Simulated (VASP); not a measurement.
# NaTeO3 (Pm-3m) in VASP: notebook

NaTeO3 is run at these levels: PBEsol; tasks: single point, relaxation of cell and atoms.

All numbers are computed with VASP 6.6.1; they aren't measurements. Logs are shortened: lines on timing, memory, paths and dates and some standing lists are left out, and cuts for length are marked.

## Step 1: The cell of the first run

It takes space group Pm-3m (No. 221, cubic). The conventional cell has a = 4.035 Å, b = 4.035 Å, c = 4.035 Å, α = 90.00°, β = 90.00°, γ = 90.00°. Within 3.8 Å of Na (site symmetry m-3m) lie 12 O at 2.85 Å and 8 Te at 3.49 Å. Within 2.7 Å of Te (site symmetry m-3m) lie 6 O at 2.02 Å. Within 2.7 Å of O (site symmetry 4/mmm) lie 2 Te at 2.02 Å.

## Step 2: Single point, PBEsol

Input file INCAR:

```
SYSTEM = NaTeO3
PREC = Accurate ; ENCUT = 520
EDIFF = 1E-6 ; ISMEAR = -1
SIGMA = 0.05 ; LREAL = .FALSE.
LASPH = .TRUE. ; NELM = 60
ALGO = Normal ; ISIF = 2
LWAVE = .FALSE. ; LCHARG = .TRUE.
GGA = PS ; LELF = .TRUE.
LVHAR = .TRUE. ; NBANDS = 24
```

Input file KPOINTS:

```
Automatic mesh
0
G
  6 6 6
  0 0 0
```

Input file POSCAR:

```
NaTeO3
1.0
    4.0354410982      0.0000000000      0.0000000000
    0.0000000000      4.0354410982      0.0000000000
    0.0000000000      0.0000000000      4.0354410982
Na Te O
1 1 3
Direct
    0.0000000000      0.0000000000      0.0000000000
    0.5000000000      0.5000000000      0.5000000000
    0.5000000000      0.5000000000      0.0000000000
    0.0000000000      0.5000000000      0.5000000000
    0.5000000000      0.0000000000      0.5000000000
```

Potentials or basis: VASP PAW PBE potentials, release 64 (Na_pv, Te, O).

Command:

```
cat potpaw_PBE.64/Na_pv/POTCAR potpaw_PBE.64/Te/POTCAR potpaw_PBE.64/O/POTCAR > POTCAR
mpirun -np 1 vasp_std > vasp.out
```

OUTCAR:

```text
SYSTEM = NaTeO3
   PREC = Accurate
   ENCUT = 520
   EDIFF = 1E-6
   ISMEAR = -1
   LREAL = .FALSE.
   LASPH = .TRUE.
   NELM = 60
   ISIF = 2
   GGA = PS

 ion  position               nearest neighbor table
   1  0.000  0.000  0.000-
   2  0.500  0.500  0.500-   3 2.02   4 2.02   5 2.02   3 2.02   5 2.02   4 2.02
   3  0.500  0.500  0.000-   2 2.02   2 2.02
   4  0.000  0.500  0.500-   2 2.02   2 2.02
   5  0.500  0.000  0.500-   2 2.02   2 2.02

  LATTYP: Found a simple cubic cell.
 ALAT       =     4.0354410982

  Lattice vectors:

 A1 = (   4.0354410982,   0.0000000000,   0.0000000000)
 A2 = (   0.0000000000,   4.0354410982,   0.0000000000)
 A3 = (   0.0000000000,   0.0000000000,   4.0354410982)

Analysis of symmetry for initial positions (statically):
=====================================================================
 Subroutine PRICEL returns:
 Original cell was already a primitive cell.

 Routine SETGRP: Setting up the symmetry group for a
 simple cubic supercell.

 Subroutine GETGRP returns: Found 48 space group operations
 (whereof 48 operations were pure point group operations)
 out of a pool of 48 trial point group operations.

The static configuration has the point symmetry O_h .

Analysis of symmetry for dynamics (positions and initial velocities):
=====================================================================
 Subroutine PRICEL returns:
 Original cell was already a primitive cell.

 Routine SETGRP: Setting up the symmetry group for a
 simple cubic supercell.

 Subroutine GETGRP returns: Found 48 space group operations
 (whereof 48 operations were pure point group operations)
 out of a pool of 48 trial point group operations.

The dynamic configuration has the point symmetry O_h .

 Subroutine INISYM returns: Found 48 space group operations
 (whereof 48 operations are pure point group operations),
 and found     1 'primitive' translations

----------------------------------------------------------------------------------------

                                     Primitive cell

  volume of cell :      65.7163

  direct lattice vectors                    reciprocal lattice vectors
     4.035441098  0.000000000  0.000000000     0.247804385  0.000000000  0.000000000
     0.000000000  4.035441098  0.000000000     0.000000000  0.247804385  0.000000000
     0.000000000  0.000000000  4.035441098     0.000000000  0.000000000  0.247804385

  length of vectors
     4.035441098  4.035441098  4.035441098     0.247804385  0.247804385  0.247804385

  position of ions in fractional coordinates (direct lattice)
     0.000000000  0.000000000  0.000000000
     0.500000000  0.500000000  0.500000000
     0.500000000  0.500000000  0.000000000
     0.000000000  0.500000000  0.500000000
     0.500000000  0.000000000  0.500000000

  ion indices of the primitive-cell ions
   primitive index   ion index
                 1           1
                 2           2
                 3           3
                 4           4
                 5           5

----------------------------------------------------------------------------------------

 KPOINTS: Automatic mesh

Automatic generation of k-mesh.
 Grid dimensions read from file:
 generate k-points for:    6    6    6

 Generating k-lattice:

  Cartesian coordinates                     Fractional coordinates (reciprocal lattice)
     0.041300731  0.000000000  0.000000000     0.166666667  0.000000000  0.000000000
     0.000000000  0.041300731  0.000000000     0.000000000  0.166666667  0.000000000
     0.000000000  0.000000000  0.041300731     0.000000000  0.000000000  0.166666667

  Length of vectors
     0.041300731  0.041300731  0.041300731

  Shift w.r.t. Gamma in fractional coordinates (k-lattice)
     0.000000000  0.000000000  0.000000000

 Subroutine IBZKPT returns following result:
 ===========================================

 Found     20 irreducible k-points:

 Following reciprocal coordinates:
            Coordinates               Weight
  0.000000  0.000000  0.000000      1.000000
  0.166667  0.000000  0.000000      6.000000
  0.333333  0.000000  0.000000      6.000000
  0.500000  0.000000  0.000000      3.000000
  0.166667  0.166667  0.000000     12.000000
  0.333333  0.166667  0.000000     24.000000
[... 12 lines left out ...]
  0.500000  0.500000  0.333333      6.000000
  0.500000  0.500000  0.500000      1.000000
   k-points           NKPTS =     20   k-points in BZ     NKDIM =     20   number of bands    NBANDS=     24
   number of dos      NEDOS =    301   number of ions     NIONS =      5
   total plane-waves  NPLWV =  27000
   dimension x,y,z NGX =    30 NGY =   30 NGZ =   30
   dimension x,y,z NGXF=    60 NGYF=   60 NGZF=   60
   ions per type =               1   1   3
   NGX,Y,Z   is equivalent  to a cutoff of  12.36, 12.36, 12.36 a.u.
   NGXF,Y,Z  is equivalent  to a cutoff of  24.72, 24.72, 24.72 a.u.
 SYSTEM =  NaTeO3
   PREC   = accura    normal or accurate (medium, high low for compatibility)
   ISTART =      0    job   : 0-new  1-cont  2-samecut
   ICHARG =      2    charge: 1-file 2-atom 10-const
   ISPIN  =      1    spin polarized calculation?
   LNONCOLLINEAR =      F non collinear calculations
   LSORBIT =      F    spin-orbit coupling
   LASPH  =      T    aspherical Exc in radial PAW
   ENCUT  =  520.0 eV  38.22 Ry    6.18 a.u.   7.50  7.50  7.50*2*pi/ulx,y,z
   NELM   =     60;   NELMIN=  2; NELMDL= -5     # of ELM steps
   EDIFF  = 0.1E-05   stopping-criterion for ELM
   LREAL  =      F    real-space projection
   EDIFFG = 0.1E-04   stopping-criterion for IOM
   NSW    =      0    number of steps for IOM
   IBRION =     -1    ionic relax: 0-MD 1-quasi-New 2-CG
   NFREE  =      0    steps in history (QN), initial steepest desc. (CG)
   ISIF   =      2    stress and relaxation
   ISYM   =      2    0-nonsym 1-usesym 2-fastsym
   POTIM  = 0.5000    time-step for ionic-motion
   TEBEG  =    0.0;   TEEND  =   0.0 temperature during run
   PSTRESS=    0.0 pullay stress
   NELECT =      31.0000    total number of electrons
   NUPDOWN=      -1.0000    fix difference up-down
   EMIN   =  10.00;   EMAX   =-10.00  energy-range for DOS
   EFERMI =   0.00;   METHOD = LEGACY
   ISMEAR =    -1;   SIGMA  =   0.05  broadening in eV -4-tet -1-fermi 0-gaus
   EFERMI_NEDOS =   21; number of points for ismear=-14 and -15
   IALGO  =     38    algorithm
   IMIX   =      4    mixing-type and parameters
     AMIX     =   0.40;   BMIX     =  1.00
     AMIX_MAG =   1.60;   BMIX_MAG =  1.00
  volume/ion in A,a.u.               =      13.14        88.70
  Fermi-wavevector in a.u.,A,eV,Ry     =   1.274396  2.408259 22.097018  1.624085
  Thomas-Fermi vector in A             =   2.407166
   LORBIT       =      0    0 simple, 1 ext, 2 COOP (PROOUT), +10 PAW based schemes
   GGA     = PS    functional components
   LHFCALC =     F    Hartree Fock is set to
   AEXX    =    0.0000 exact exchange contribution
   IVDW    =     0    specifies the selected vdW correction
   LEPSILON=     F    determine dielectric tensor
   LRPA    =     F    only Hartree local field effects (RPA)
 non-spin polarized calculation
  energy-cutoff  :      520.00
  volume of cell :       65.72
 maximum number of plane-waves:      1800
   NGX = 15   NGY = 15   NGZ = 15

 number of electron      30.9999957 magnetization

 Free energy of the ion-electron system (eV)
  ---------------------------------------------------
  ext. energy  EPLUGINS =         0.00000000
  ---------------------------------------------------
  free energy    TOTEN  =       -26.72559076 eV

  energy without entropy =      -26.71393274  energy(sigma->0) =      -26.71976175

 E-fermi :   5.0863     XC(G=0): -10.2072

 val. band max:        5.0562088254   @ k =   0.3333   0.3333   0.1667
 cond. band min:       5.2861543186   @ k =   0.5000   0.1667   0.0000
 fundamental gap:      0.2299454933
 Fermi energy:         5.0863159521

 k-point     1 :       0.0000    0.0000    0.0000
  band No.  band energies     occupation
      1     -18.0943      2.00000
      2     -18.0943      2.00000
      3     -18.0943      2.00000
      4     -15.9270      2.00000
      5     -12.6340      2.00000
      6     -12.6340      2.00000
[... 16 lines left out ...]
     23      14.4544      0.00000
     24      14.4544      0.00000

 k-point     2 :       0.1667    0.0000    0.0000
  band No.  band energies     occupation
      1     -18.1013      2.00000
      2     -18.0939      2.00000
      3     -18.0939      2.00000
      4     -15.7919      2.00000
      5     -12.8680      2.00000
      6     -12.6293      2.00000
[... 16 lines left out ...]
     23      14.7433      0.00000
     24      14.9011      0.00000

 k-point     3 :       0.3333    0.0000    0.0000
  band No.  band energies     occupation
      1     -18.1145      2.00000
      2     -18.0931      2.00000
      3     -18.0931      2.00000
      4     -15.4443      2.00000
      5     -13.4113      2.00000
      6     -12.6199      2.00000
[... 16 lines left out ...]
     23      15.1232      0.00000
     24      15.1232      0.00000

 k-point     4 :       0.5000    0.0000    0.0000
  band No.  band energies     occupation
      1     -18.1208      2.00000
      2     -18.0927      2.00000
      3     -18.0927      2.00000
      4     -15.1844      2.00000
      5     -13.7678      2.00000
      6     -12.6151      2.00000
[... 16 lines left out ...]
     23      15.1509      0.00000
     24      15.2613      0.00000

 k-point     5 :       0.1667    0.1667    0.0000
  band No.  band energies     occupation
      1     -18.1025      2.00000
      2     -18.0976      2.00000
      3     -18.0935      2.00000
      4     -15.6589      2.00000
      5     -12.9493      2.00000
      6     -12.7564      2.00000
[... 16 lines left out ...]
     23      14.9844      0.00000
     24      14.9931      0.00000

 k-point     6 :       0.3333    0.1667    0.0000
  band No.  band energies     occupation
      1     -18.1123      2.00000
      2     -18.0974      2.00000
      3     -18.0928      2.00000
      4     -15.3124      2.00000
      5     -13.4111      2.00000
      6     -12.7953      2.00000
[... 16 lines left out ...]
     23      15.1063      0.00000
     24      15.4848      0.00000
[... 271 lines left out ...]
 k-point    17 :       0.3333    0.3333    0.3333
  band No.  band energies     occupation
      1     -18.1047      2.00000
      2     -18.1007      2.00000
      3     -18.1007      2.00000
      4     -14.5031      2.00000
      5     -13.4674      2.00000
      6     -13.4674      2.00000
[... 16 lines left out ...]
     23      14.8103      0.00000
     24      17.8401      0.00000

 k-point    18 :       0.5000    0.3333    0.3333
  band No.  band energies     occupation
      1     -18.1053      2.00000
      2     -18.1015      2.00000
      3     -18.0994      2.00000
      4     -14.2112      2.00000
      5     -13.7077      2.00000
      6     -13.4621      2.00000
[... 16 lines left out ...]
     23      15.0445      0.00000
     24      17.6393      0.00000

 k-point    19 :       0.5000    0.5000    0.3333
  band No.  band energies     occupation
      1     -18.1033      2.00000
      2     -18.1033      2.00000
      3     -18.0991      2.00000
      4     -13.8734      2.00000
      5     -13.7006      2.00000
      6     -13.7006      2.00000
[... 16 lines left out ...]
     23      15.0516      0.00000
     24      18.2352      0.00000

 k-point    20 :       0.5000    0.5000    0.5000
  band No.  band energies     occupation
      1     -18.1017      2.00000
      2     -18.1017      2.00000
      3     -18.1017      2.00000
      4     -13.6951      2.00000
      5     -13.6951      2.00000
      6     -13.6951      2.00000
[... 16 lines left out ...]
     23      15.0655      0.00000
     24      18.6370      0.00000

------------------------ aborting loop because EDIFF is reached ----------------------------------------

  FORCE on cell =-STRESS in cart. coord.  units (eV):
  Direction    XX          YY          ZZ          XY          YZ          ZX
  --------------------------------------------------------------------------------------
  -------------------------------------------------------------------------------------
  Total       -0.0875216     -0.0875216     -0.0875216      0.0000000     -0.0000000      0.0000000
  in kB       -2.1337967     -2.1337967     -2.1337967      0.0000000     -0.0000000      0.0000000
  external PRESSURE =      -2.1337967 kB  Pullay stress =       0.0000000 kB

 VOLUME and BASIS-vectors are now :
 -----------------------------------------------------------------------------
  energy-cutoff  :      520.00
  volume of cell :       65.72
      direct lattice vectors                 reciprocal lattice vectors
     4.035441098  0.000000000  0.000000000     0.247804385  0.000000000  0.000000000
     0.000000000  4.035441098  0.000000000     0.000000000  0.247804385  0.000000000
     0.000000000  0.000000000  4.035441098     0.000000000  0.000000000  0.247804385

 POSITION                                       TOTAL-FORCE (eV/Angst)
 -----------------------------------------------------------------------------------
      0.00000      0.00000      0.00000         0.000000      0.000000      0.000000
      2.01772      2.01772      2.01772         0.000000      0.000000      0.000000
      2.01772      2.01772      0.00000         0.000000      0.000000      0.000000
      0.00000      2.01772      2.01772         0.000000      0.000000      0.000000
      2.01772      0.00000      2.01772         0.000000      0.000000      0.000000
 -----------------------------------------------------------------------------------
    total drift:                                0.000000      0.000000     -0.000000

  FREE ENERGIE OF THE ION-ELECTRON SYSTEM (eV)
  ---------------------------------------------------
  free  energy   TOTEN  =       -26.7255907636 eV

  energy  without entropy=      -26.7139327360  energy(sigma->0) =      -26.71976175
```

Run time: 41 s. Hardware: 1 thread of AMD EPYC 7R43 (Zen 3), shared host; peak memory 0.15 GiB.

Results:

```yaml
Free_energy: -26.7256 eV
Pressure: -0.2 GPa
Band_gap_on_the_k_mesh: zero (an odd number of electrons rules out a gap without spin polarisation)
```

Levels at points of the mesh, in eV from the Fermi level:
```tsv
k point	band 12	band 13	band 14	band 15	band 16	band 17	band 18	band 19
(0.00, 0.00, 0.00)	-2.81	-2.81	-2.61	-2.61	-2.61	3.36	9.04	9.04
(0.50, 0.00, 0.00)	-3.17	-2.93	-2.71	-2.71	-0.05	4.90	6.27	6.73
(0.50, 0.50, 0.00)	-3.79	-3.14	-3.14	-1.56	2.30	3.64	3.64	6.96
(0.50, 0.50, 0.50)	-4.01	-1.55	-1.55	-1.55	2.22	2.22	2.22	4.44
```

Caveat: the PAW data sets were made with another functional, which shifts forces and pressure a little; spin-orbit coupling is left out, which moves the levels of the heavy elements; an odd number of electrons without spin polarisation forces a metal; a magnetic or distorted state may lie lower.

## Step 3: Single point, PBEsol

This run uses another cell than the first one, of 13.27 Å³/atom.

Input file INCAR:

```
SYSTEM = NaTeO3
ALGO     = Normal         ! electronic algorithm
EDIFF    = 1E-6           ! SCF threshold, eV
ENCUT    = 520            ! plane-wave cutoff, eV
GGA      = PS             ! functional
ISIF     = 2              ! what is computed and relaxed
ISMEAR   = -1             ! smearing method
LASPH    = .True.         ! aspherical terms in the spheres
LCHARG   = .False.        ! write CHGCAR
LREAL    = .False.        ! projectors in reciprocal space
LWAVE    = .False.        ! write WAVECAR
NBANDS   = 24             ! bands
NELM     = 80             ! most SCF steps
PREC     = Accurate       ! precision mode
SIGMA    = 0.05           ! smearing width, eV
```

Input file KPOINTS:

```
k-points
0
Gamma
  6 6 6
  0 0 0
```

POSCAR: that of step 2 with these lines changed.

```diff
@@ -2,5 +2,5 @@
 1.0
-    4.0354410982      0.0000000000      0.0000000000
-    0.0000000000      4.0354410982      0.0000000000
-    0.0000000000      0.0000000000      4.0354410982
+    4.0488479778      0.0000000000      0.0000000000
+    0.0000000000      4.0488479778      0.0000000000
+    0.0000000000      0.0000000000      4.0488479778
 Na Te O
```

Potentials or basis: VASP PAW PBE potentials, release 64 (Na_pv, Te, O).

Command:

```
cat potpaw_PBE.64/Na_pv/POTCAR potpaw_PBE.64/Te/POTCAR potpaw_PBE.64/O/POTCAR > POTCAR
mpirun -np 1 vasp_std > vasp.out
```

Run time: 53 s. Hardware: 1 thread of AMD EPYC 7R13, shared host; peak memory 0.15 GiB.

It converged, with:

```
Free energy            : -26.7224 eV
Pressure               : -1.6 GPa
Band gap on the k mesh : zero (an odd number of electrons rules out a gap without spin polarisation)
```

Levels at points of the mesh, in eV from the Fermi level:
| k point | band 12 | band 13 | band 14 | band 15 | band 16 | band 17 | band 18 | band 19 |
| --- | --- | --- | --- | --- | --- | --- | --- | --- |
| (0.00, 0.00, 0.00) | -2.70 | -2.70 | -2.50 | -2.50 | -2.50 | 3.43 | 9.01 | 9.01 |
| (0.50, 0.00, 0.00) | -3.06 | -2.82 | -2.60 | -2.60 | -0.05 | 4.87 | 6.31 | 6.80 |
| (0.50, 0.50, 0.00) | -3.67 | -3.03 | -3.03 | -1.47 | 2.28 | 3.63 | 3.63 | 6.97 |
| (0.50, 0.50, 0.50) | -3.91 | -1.45 | -1.45 | -1.45 | 2.23 | 2.23 | 2.23 | 4.39 |

Caveat: the PAW data sets were made with another functional, which shifts forces and pressure a little; spin-orbit coupling is left out, which moves the levels of the heavy elements; an odd number of electrons without spin polarisation forces a metal; a magnetic or distorted state may lie lower.

## Step 4: Relaxation of cell and atoms, PBEsol

Input file INCAR:

```
PREC     = Accurate       # precision mode
ENCUT    = 600            # plane-wave cutoff, eV
EDIFF    = 1E-7           # SCF threshold, eV
ISMEAR   = -1             # smearing method
SIGMA    = 0.05           # smearing width, eV
LREAL    = False          # projectors in reciprocal space
LASPH    = True           # aspherical terms in the spheres
NELM     = 60             # most SCF steps
ALGO     = Normal         # electronic algorithm
ISIF     = 3              # what is computed and relaxed
LWAVE    = False          # write WAVECAR
LCHARG   = False          # write CHGCAR
GGA      = PS             # functional
IBRION   = 2              # ionic algorithm
NSW      = 80             # ionic steps
EDIFFG   = -0.03          # ionic threshold
```

Input file KPOINTS:

```
Automatic mesh
0
Gamma
  6 6 6
```

POSCAR: that of step 3 with these lines changed.

```diff
@@ -2,5 +2,5 @@
 1.0
-    4.0488479778      0.0000000000      0.0000000000
-    0.0000000000      4.0488479778      0.0000000000
-    0.0000000000      0.0000000000      4.0488479778
+    4.0354410982      0.0000000000      0.0000000000
+    0.0000000000      4.0354410982      0.0000000000
+    0.0000000000      0.0000000000      4.0354410982
 Na Te O
```

Command:

```
cat potpaw_PBE.64/Na_pv/POTCAR potpaw_PBE.64/Te/POTCAR potpaw_PBE.64/O/POTCAR > POTCAR
mpirun -np 1 vasp_std > vasp.out
```

Wall time 66 s (1 thread of AMD EPYC 7R13, shared host); peak memory 0.16 GiB.

Results (log left out):

- Free energy: -26.7327 eV
- Pressure after relaxing: -0.3 GPa
- Band gap on the k mesh: zero (an odd number of electrons rules out a gap without spin polarisation)

Final structure:
```yaml
crystal:
  lattice:
    - [4.03544, 0.00000, 0.00000]
    - [0.00000, 4.03544, 0.00000]
    - [0.00000, 0.00000, 4.03544]
  atoms:
    - { symbol: Na, position: [0.00000, 0.00000, 0.00000] }
    - { symbol: Te, position: [0.50000, 0.50000, 0.50000] }
    - { symbol: O, position: [0.50000, 0.50000, 0.00000] }
    - { symbol: O, position: [0.00000, 0.50000, 0.50000] }
    - { symbol: O, position: [0.50000, 0.00000, 0.50000] }
```

Levels at points of the mesh, in eV from the Fermi level:
```tsv
k point	band 12	band 13	band 14	band 15	band 16	band 17	band 18	band 19
(0.00, 0.00, 0.00)	-2.81	-2.81	-2.61	-2.61	-2.61	3.36	9.04	9.05
(0.50, 0.00, 0.00)	-3.17	-2.93	-2.71	-2.71	-0.05	4.90	6.27	6.73
(0.50, 0.50, 0.00)	-3.79	-3.14	-3.14	-1.56	2.30	3.64	3.64	6.97
(0.50, 0.50, 0.50)	-4.01	-1.55	-1.55	-1.55	2.23	2.23	2.23	4.44
```

Caveat: the relaxation stopped at its first step, so nothing moved; the PAW data sets were made with another functional, which shifts forces and pressure a little; spin-orbit coupling is left out, which moves the levels of the heavy elements; an odd number of electrons without spin polarisation forces a metal; a magnetic or distorted state may lie lower.

[end of part 1 of 2]
